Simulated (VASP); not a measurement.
Given:

```
Zn
1.0
    1.32394    -2.29314     0.00000
    1.32394     2.29314     0.00000
    0.00000     0.00000     4.65815
Zn
2
Direct
  0.33333   0.66667   0.25000
  0.66667   0.33333   0.75000
```

The numbers are results of r2SCAN meta-GGA, VASP's PBE PAW potentials (set 64) (plane waves; VASP 6.6.1), not measurements. Settings: 480 eV cut-off, 14×14×8 Γ-centred mesh, first-order Methfessel-Paxton smearing of 0.10 eV, potentials Zn.

Each row applies one change to this cell, which was relaxed at other settings and keeps the small stress of the first row; at a fixed cut-off the stress holds a Pulay part, so it need not integrate to ΔE exactly. Stress is in GPa, positive when the cell is compressed.

```tsv
change	ΔE (meV/atom)	σxx	σyy	σzz	largest shear component, with its sign (GPa)	largest force (eV/Å)
none	0.0	0.99	0.99	0.09	0.00	0.000
uniaxial strain of +2.0 % along z	1.3	-0.48	-0.48	-1.31	0.00	0.000
isotropic strain of -4.0 %	80.4	18.79	18.79	13.03	0.00	0.000
isotropic strain of +4.0 %	46.3	-8.28	-8.28	-6.26	0.00	0.000
biaxial strain of -1.0 % in the xz plane	(withheld)	(withheld)	(withheld)	(withheld)	(withheld)	(withheld)
uniaxial strain of -2.0 % along y	5.5	1.66	5.12	2.54	0.00	0.013
uniaxial strain of -4.0 % along y with the ions relaxed	(withheld)	(withheld)	(withheld)	(withheld)	(withheld)	(withheld)
atom 1 (Zn) moved by -0.150 Å along z	20.5	1.57	1.57	2.04	0.00	0.562
```

Task: What belongs in the gaps?

Result: 
- uniaxial strain of -4.0 % along y with the ions relaxed, ΔE (meV/atom): 19.1
- uniaxial strain of -4.0 % along y with the ions relaxed, σxx: 2.68
- uniaxial strain of -4.0 % along y with the ions relaxed, σyy: 10.46
- uniaxial strain of -4.0 % along y with the ions relaxed, σzz: 4.19
- uniaxial strain of -4.0 % along y with the ions relaxed, largest shear component, with its sign (GPa): 0.00
- uniaxial strain of -4.0 % along y with the ions relaxed, largest force (eV/Å): 0.008
- biaxial strain of -1.0 % in the xz plane, ΔE (meV/atom): 3.0
- biaxial strain of -1.0 % in the xz plane, σxx: 4.11
- biaxial strain of -1.0 % in the xz plane, σyy: 1.81
- biaxial strain of -1.0 % in the xz plane, σzz: 2.22
- biaxial strain of -1.0 % in the xz plane, largest shear component, with its sign (GPa): 0.00
- biaxial strain of -1.0 % in the xz plane, largest force (eV/Å): 0.005

Failed runs are left out, and for metals the shear rows, which the mesh's noise covers.

The compound is Zn in the hcp structure.
